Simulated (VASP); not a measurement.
# CS: screened Coulomb integrals of an active space by constrained RPA, by bond length

CS, molecule in box, 2 atoms in the cell. PBE, constrained RPA for the effective Coulomb interaction; PAW potentials C_GW, S_GW (PBE set).

| Bond length | Target states | Empty bands asked for | Screened Coulomb integral, mean over all pairs of target states (eV) | Bare Coulomb integral, mean over all pairs (eV) | Time (s) |
|---|---|---|---|---|---|
| 1.381 Å, 0.90 times the bond of the free molecule (measured, or relaxed with PBE0-D4) | HOMO to LUMO+1 | 180 | 8.47 | 11.03 | 35 |
| 1.458 Å, 0.95 times the bond of the free molecule (measured, or relaxed with PBE0-D4) | HOMO to LUMO+1 | 182 | 8.49 | 11.12 | 36 |
| 1.535 Å, 1.00 times the bond of the free molecule (measured, or relaxed with PBE0-D4) | HOMO to LUMO+1 | 183 | 8.49 | 11.18 | 34 |
| 1.612 Å, 1.05 times the bond of the free molecule (measured, or relaxed with PBE0-D4) | HOMO to LUMO+1 | 185 | 8.46 | 11.20 | 36 |
| 1.688 Å, 1.10 times the bond of the free molecule (measured, or relaxed with PBE0-D4) | HOMO to LUMO+1 | 186 | 8.42 | 11.18 | 37 |
| 1.995 Å, 1.30 times the bond of the free molecule (measured, or relaxed with PBE0-D4) | HOMO-1 to LUMO+1 | 192 | 8.10 | 10.11 | 39 |

Limits: rows 1, 2, 3, 4, 5: bands 6 and 7 have equal energies, and equal levels are mixed arbitrarily, so single integrals with them aren't fixed; row 6: bands 4 and 5 have equal energies; bands 6 and 7 have equal energies, and equal levels are mixed arbitrarily, so single integrals with them aren't fixed.

## Input of the first row

INCAR.step1:
```
SYSTEM = CS
ALGO = Normal ; EDIFF = 1E-7
ENCUT = 420 ; GGA = PE
ISMEAR = -1 ; LASPH = .TRUE.
LCHARG = .FALSE. ; LWAVE = .TRUE.
NELM = 150 ; PREC = Accurate
SIGMA = 0.02
```

INCAR.step2, as INCAR.step1 but for:
```
- NELM = 150
+ LOPTICS = .TRUE.
+ NBANDS = 185
+ NELM = 40
+ NELMIN = 12
```

INCAR.step3:
```
SYSTEM = CS
ALGO = CRPA ; ENCUT = 420
ENCUTGW = 80 ; GGA = PE
ISMEAR = -1 ; LASPH = .TRUE.
LCHARG = .FALSE. ; LOCALIZED_BASIS = BLOCH
LWAVE = .FALSE. ; NBANDS = 188
NCRPA_BANDS = 5 6 7 ; NTARGET_STATES = 5 6 7
PREC = Accurate ; PRECFOCK = Fast
SIGMA = 0.02
```

KPOINTS:
```
k-points
0
Gamma
  1 1 1
```

POSCAR:
```
CS
1.0
    8.0000000000      0.0000000000      0.0000000000
    0.0000000000      8.0000000000      0.0000000000
    0.0000000000      0.0000000000      9.3800000000
C S
1 1
Direct
    0.5000000000      0.5000000000      0.4263621100
    0.5000000000      0.5000000000      0.5736378900
```

Commands (each step's output is kept before the next begins):
```
cat potpaw_PBE.64/C_GW/POTCAR potpaw_PBE.64/S_GW/POTCAR > POTCAR
cp INCAR.step1 INCAR
mpirun -np 4 vasp_std > vasp.out
cp INCAR.step2 INCAR
mpirun -np 4 vasp_std > vasp.out
cp INCAR.step3 INCAR
mpirun -np 4 vasp_std > vasp.out
```

VASP 6.6.1 took 35 s on 4 cores (Intel Xeon Platinum 8259CL @ 2.50GHz (Skylake/Cascade Lake)), a shared host.
